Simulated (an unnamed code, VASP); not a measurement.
# One calculation of GaIr4Ru, two programs

INCAR

```
SYSTEM = GaIr4Ru
  ALGO = Fast
  EDIFF = 1E-7
  ENCUT = 520
  GGA = PE
  ISIF = 2
  ISMEAR = 0
  LASPH = .TRUE.
  LCHARG = .FALSE.
  LREAL = .FALSE.
  LWAVE = .FALSE.
  NBANDS = 40
  NELM = 60
  PREC = Accurate
  SIGMA = 0.1
```

KPOINTS

```
k-points
0
G
  4 4 4
  0 0 0
```

POSCAR

```
GaIr4Ru
1.0
    0.0000000000      3.4985581400      3.4985581400
    3.4985581400      0.0000000000      3.4985581400
    3.4985581400      3.4985581400      0.0000000000
Ga Ru Ir
1 1 4
Direct
    0.0000000000      0.0000000000      0.0000000000
    0.2500000000      0.2500000000      0.2500000000
    0.6440543600      0.6440543600      0.6440543600
    0.6440543600      0.6440543600      0.0678369100
    0.6440543600      0.0678369100      0.6440543600
    0.0678369100      0.6440543600      0.6440543600
```

Input for the unnamed code:

```yaml
crystal:
  lattice:
    - [0.0, 3.49855814, 3.49855814]
    - [3.49855814, 0.0, 3.49855814]
    - [3.49855814, 3.49855814, 0.0]
  atoms:
    - { symbol: Ga, position: [0.0, 0.0, 0.0] }
    - { symbol: Ru, position: [0.25, 0.25, 0.25] }
    - { symbol: Ir, position: [0.64405436, 0.64405436, 0.64405436] }
    - { symbol: Ir, position: [0.64405436, 0.64405436, 0.06783691] }
    - { symbol: Ir, position: [0.64405436, 0.06783691, 0.64405436] }
    - { symbol: Ir, position: [0.06783691, 0.64405436, 0.64405436] }
basis:
  ecutwfc: 420
kpoints:
  mp_grid: { grid: [4, 4, 4] }
hamiltonian:
  xc: pbe
scf:
  occupations: { method: gaussian, width: 0.1 }
  lower_state_search: "off"
output:
  forces: true
  stress: true
  eigenvalues: true
```

Alike in both runs: task single point; functional PBE; k mesh 4 × 4 × 4; occupations gaussian, width 0.1 eV; no spin polarisation.

|  | VASP | unnamed code |
| --- | --- | --- |
| version | VASP 6.6.1 | unnamed code |
| potentials or method | VASP PAW PBE potentials, release 64 (Ga_d, Ru_pv, Ir) | scalar-relativistic, plane waves, PAW |
| plane-wave cutoff (eV) | 520 | 420 |
| valence electrons in the cell | 63 | 97 |

|  | VASP | unnamed code | unnamed code less VASP |
| --- | --- | --- | --- |
| gap on the k mesh at the Fermi level (eV) | none | none | - |
| rms of the force components (eV/Å) | 14.827 | 15.233 | +0.4066 |

Atom by atom the forces differ by 0.407 eV/Å (rms over components). A gap of «none» marks a metal or a gap that the smearing closes. With one functional, cell and mesh, what is left measures potentials, basis and numerics. The two sets of potentials don't hold the same shells in valence.

Caveats: the k mesh is coarse (spacing up to 0.39 Å⁻¹), so the values aren't converged; forces of over 1 eV/Å show positions far from the minimum, so gaps and moduli don't describe the material at rest. Spin-orbit coupling is left out, which matters for the levels of Ir.

Time and hardware:

- unnamed code: 1.8 s of wall time on 1 thread of an Intel Xeon 6975P-C (Granite Rapids), started by `dft run input.yaml --threads 1 --pin off --max-ram 2560MiB --backend cpu --events-out ev --progress --plain --runs-dir out`.

Each run was timed once on a host shared with other jobs, which can slow it. A run may also have computed things that aren't shown. The unnamed code was a development build. These times show the scale of the cost.
